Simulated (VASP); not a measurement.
Consider the following.

```xyz
4
Lattice="4.0231 0.0000 0.0000 0.0000 4.0231 0.0000 0.0000 0.0000 3.4902" Properties=species:S:1:pos:R:3 pbc="T T T"
Pb     2.0115     0.0000     2.3861
Pb     0.0000     2.0115     1.1041
O      2.0115     2.0115     0.0000
O      0.0000     0.0000     0.0000
```

The numbers are results of PBE GGA, VASP's PBE PAW potentials (set 64) (plane waves; VASP), not measurements. Run with 620 eV cut-off, 6×6×6 Γ-centred mesh, Gaussian smearing of 0.050 eV, potentials Pb_d O.

Energy and stress use the plane-wave basis of the starting cell. Without a dispersion term in the relaxation, distances and binding between the weakly bound layers, chains or molecules are unreliable, and so is what depends on them.

Problem. The ions, cell shape and volume at an external pressure of 45.0 GPa are relaxed. What does this cell relax into?

Solution. 
```xyz
4
Lattice="4.0014 0.0000 0.0000 0.0000 4.0014 0.0000 0.0000 0.0000 3.2740" Properties=species:S:1:pos:R:3 pbc="T T T"
Pb     2.0007     0.0000     2.1831
Pb     0.0000     2.0007     1.0909
O      2.0007     2.0007     3.2740
O      4.0014     0.0000     3.2740
```
Space group P4/nmm (129), at a tolerance of 0.03 Å.

Problem. How do energy and volume change from the first to the last step?

Solution. The energy (σ→0) changes by +234.4 meV/atom and the volume by -7.2 %, in 16 ionic steps.

```csv
step,E(σ→0) (eV),max force (eV/Å),pressure (GPa),volume (Å³)
1,-19.7248,0.002,30.05,56.49
2,-16.1804,1.905,91.82,46.39
3,-18.9744,0.493,44.24,53.22
4,-18.9382,0.514,44.87,53.09
5,-18.9195,0.525,45.22,53.03
6,-18.8680,0.245,45.30,52.78
7,-18.7953,0.054,45.53,52.50
8,-18.8795,0.080,43.84,52.78
9,-18.9116,0.089,43.17,52.89
10,-18.8886,0.060,43.54,52.80
11,-18.8208,0.015,44.63,52.54
12,-18.7854,0.050,45.18,52.42
13,-18.7889,0.042,45.09,52.43
14,-18.7988,0.023,44.78,52.46
15,-18.7969,0.027,44.84,52.46
16,-18.7872,0.019,44.92,52.42
```

The compound is PbO in the litharge structure. This run relaxes it under an external pressure of 45 GPa. Symmetry was kept, so distortions that lower it aren't found. The k-mesh is coarse (spacing up to 0.32 per Å, 2π included), so the numbers may not be converged in it.
